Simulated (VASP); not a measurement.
These are exact exchange on PBE orbitals, VASP's PBE PAW potentials (set 64) (plane waves; VASP) values and carry that method's errors.

VASP input:

**POSCAR**
```
BN
1
    0.0000000000     1.8075000000     1.8075000000
    1.8075000000     0.0000000000     1.8075000000
    1.8075000000     1.8075000000     0.0000000000
B N
1 1
Direct
  0.0000000000   0.0000000000   0.0000000000
  0.2500000000   0.2500000000   0.2500000000
```

INCAR:
```
AEXX = 1.0
AGGAC = 0.0
ALDAC = 0.0
ALGO = Eigenval
EDIFF = 1E-8
ENCUT = 500
GGA = PE
ISMEAR = 0
ISYM = 3
LASPH = .TRUE.
LCHARG = .FALSE.
LHFCALC = .TRUE.
LREAL = .FALSE.
LWAVE = .FALSE.
NELM = 1
PREC = Normal
PRECFOCK = Normal
SIGMA = 0.01
SYSTEM = BN
```

### KPOINTS
```
Automatic mesh
0
Gamma
4 4 4
0 0 0
```

POTCAR, in this order: B_GW N_GW_new (PBE.64 set). Program: vasp_std. Read from the step before: WAVECAR.

What VASP printed:

OUTCAR:
```
 ion  position               nearest neighbor table
   1  0.000  0.000  0.000-   2 1.57   2 1.57   2 1.57   2 1.57
   2  0.250  0.250  0.250-   1 1.57   1 1.57   1 1.57   1 1.57
  LATTYP: Found a face centered cubic cell.
 ALAT       =     3.6150000000
 Subroutine PRICEL returns:
 Original cell was already a primitive cell.
 Subroutine GETGRP returns: Found 24 space group operations
The static configuration has the point symmetry T_d .
The dynamic configuration has the point symmetry T_d .
 Subroutine INISYM returns: Found 24 space group operations
 Subroutine IBZKPT returns following result:
 Found      8 irreducible k-points:

 Following reciprocal coordinates:
            Coordinates               Weight
  0.000000  0.000000  0.000000      1.000000
  0.250000  0.000000  0.000000      8.000000
  0.500000  0.000000  0.000000      4.000000
  0.250000  0.250000  0.000000      6.000000
  0.500000  0.250000  0.000000     24.000000
 -0.250000  0.250000  0.000000     12.000000
  0.500000  0.500000  0.000000      3.000000
 -0.250000  0.500000  0.250000      6.000000
 Subroutine IBZKPT_HF returns following result:
   k-points           NKPTS =      8   k-points in BZ     NKDIM =     64   number of bands    NBANDS=      8
   number of dos      NEDOS =    301   number of ions     NIONS =      2
   total plane-waves  NPLWV =   2744
   dimension x,y,z NGX =    14 NGY =   14 NGZ =   14
   dimension x,y,z NGXF=    28 NGYF=   28 NGZF=   28
   ions per type =               1   1
   PREC   = normal    normal or accurate (medium, high low for compatibility)
   ISTART =      1    job   : 0-new  1-cont  2-samecut
   ICHARG =      0    charge: 1-file 2-atom 10-const
   ISPIN  =      1    spin polarized calculation?
   LNONCOLLINEAR =      F non collinear calculations
   LSORBIT =      F    spin-orbit coupling
   INIWAV =      1    electr: 0-lowe 1-rand  2-diag
   ENCUT  =  500.0 eV  36.75 Ry    6.06 a.u.   4.66  4.66  4.66*2*pi/ulx,y,z
   NELM   =      1;   NELMIN=  2; NELMDL=  0     # of ELM steps
...
```

File OSZICAR:
```
       N       E                     dE             d eps       ncg     rms          rms(c)
EIG:   1    -0.296149263254E+02   -0.29615E+02    0.00000E+00     0   0.000E+00
   1 F= -.29614926E+02 E0= -.29614926E+02  d E =-.190637E-79
```

**OUTCAR**
```
------------------------ aborting loop because EDIFF is reached ----------------------------------------
  volume of cell :       11.81
      direct lattice vectors                 reciprocal lattice vectors
     0.000000000  1.807500000  1.807500000    -0.276625173  0.276625173  0.276625173
     1.807500000  0.000000000  1.807500000     0.276625173 -0.276625173  0.276625173
     1.807500000  1.807500000  0.000000000     0.276625173  0.276625173 -0.276625173
  FREE ENERGIE OF THE ION-ELECTRON SYSTEM (eV)
  ---------------------------------------------------
  free  energy   TOTEN  =       -29.6149263254 eV

  energy  without entropy=      -29.6149263254  energy(sigma->0) =      -29.61492633

  exchange ACFDT corr.  =         0.00000000  see jH, gK, PRB 81, 115126
```
(Selected blocks of OUTCAR.)

The total energy here holds exact exchange on fixed PBE orbitals and no correlation energy.

The compound is BN in the zinc blende structure. The cell was not relaxed at this level. The k-mesh is coarse (spacing up to 0.75 per Å, 2π included), so the numbers may not be converged in it.
